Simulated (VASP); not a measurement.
These are PBE GGA, VASP's PBE PAW potentials (set 64) (plane waves; VASP) values and carry that method's errors.

VASP input:

File POSCAR:
```
HgSe
1
    0.0000000000     3.1347137062     3.1347137062
    3.1347137062     0.0000000000     3.1347137062
    3.1347137062     3.1347137062     0.0000000000
Hg Se
1 1
Direct
  0.0000000000   0.0000000000   0.0000000000
  0.2500000000   0.2500000000   0.2500000000
```

KPOINTS:
```
k-points along high-symmetry lines
15
Line-mode
Reciprocal
  0.000000   0.000000   0.000000 ! GAMMA
 -0.500000  -0.500000   0.000000 ! X

 -0.500000  -0.500000   0.000000 ! X
 -0.375000  -0.375000   0.250000 ! U

 -0.375000  -0.000000   0.375000 ! K
  0.000000   0.000000   0.000000 ! GAMMA

  0.000000   0.000000   0.000000 ! GAMMA
  0.000000   0.000000   0.500000 ! L

  0.000000   0.000000   0.500000 ! L
 -0.500000  -0.250000   0.250000 ! W

 -0.500000  -0.250000   0.250000 ! W
 -0.500000  -0.500000   0.000000 ! X
```

INCAR:
```
ALGO  =  Normal
EDIFF  =  1E-7
ENCUT  =  520
GGA  =  PE
ICHARG  =  11
ISMEAR  =  0
LASPH  =  T
LCHARG  =  F
LMAXMIX  =  6
LORBIT  =  11
LREAL  =  F
LWAVE  =  F
NELM  =  100
PREC  =  Accurate
SIGMA  =  0.05
SYSTEM  =  HgSe
```

POTCAR, in this order: Hg Se (PBE.64 set). Program: vasp_std. Read from the step before: CHGCAR.

Output of the run:

OSZICAR:
```
       N       E                     dE             d eps       ncg     rms          rms(c)
DAV:   1     0.113282532581E+03    0.11328E+03   -0.85996E+03  2340   0.122E+03
DAV:   2     0.145631911077E+01   -0.11183E+03   -0.10642E+03  2660   0.281E+02
DAV:   3    -0.332518113699E+01   -0.47815E+01   -0.47317E+01  2710   0.585E+01
DAV:   4    -0.335442594474E+01   -0.29245E-01   -0.29163E-01  2600   0.460E+00
DAV:   5    -0.335460640676E+01   -0.18046E-03   -0.18046E-03  2775   0.339E-01
DAV:   6    -0.335460823719E+01   -0.18304E-05   -0.18303E-05  2620   0.311E-02
DAV:   7    -0.335460826520E+01   -0.28018E-07   -0.28106E-07  2795   0.333E-03
   1 F= -.33546083E+01 E0= -.33528962E+01  d E =-.342421E-02
```

File OUTCAR:
```
 val. band max:        0.9140537593   @ k =   0.0000   0.0000   0.0000

 cond. band min:       0.9913397790   @ k =   0.0000   0.0000   0.0357



 k-point     1 :       0.0000    0.0000    0.0000
  band No.  band energies     occupation
      1     -11.9471      2.00000
      2      -5.7499      2.00000
      3      -5.7499      2.00000
      4      -5.7499      2.00000
      5      -5.1528      2.00000
      6      -5.1528      2.00000
      7      -0.1349      2.00000
      8       0.9141      1.49262
      9       0.9141      1.49262
     10       0.9141      1.49262
     11       6.5072      0.00000
     12       6.5072      0.00000
     13       6.5072      0.00000

 k-point     2 :      -0.0357   -0.0357    0.0000
  band No.  band energies     occupation
      1     -11.9411      2.00000
      2      -5.7493      2.00000
      3      -5.7458      2.00000
      4      -5.7458      2.00000
      5      -5.1545      2.00000
      6      -5.1518      2.00000
      7      -0.2566      2.00000
      8       0.8835      1.87338
      9       0.8835      1.87338
     10       1.0427      0.00292
     11       6.4100      0.00000
     12       6.5465      0.00000
     13       6.5465      0.00000

 k-point     3 :      -0.0714   -0.0714    0.0000
  band No.  band energies     occupation
      1     -11.9231      2.00000
      2      -5.7472      2.00000
      3      -5.7335      2.00000
      4      -5.7335      2.00000
      5      -5.1592      2.00000
      6      -5.1485      2.00000
      7      -0.5243      2.00000
      8       0.7951      1.99994
      9       0.7951      1.99994
     10       1.3302      0.00000
     11       6.1663      0.00000
     12       6.6618      0.00000
     13       6.6618      0.00000

 k-point     4 :      -0.1071   -0.1071    0.0000
  band No.  band energies     occupation
      1     -11.8940      2.00000
      2      -5.7428      2.00000
      3      -5.7134      2.00000
      4      -5.7134      2.00000
...
```

The density is held fixed in this step, so its total energy and stress have no physical meaning. Unless said otherwise, spin-orbit coupling is left out, though it shifts the bands of the heavy elements here.

The compound is HgSe in the zinc blende structure. It was relaxed first, which changed the volume by +10 %.
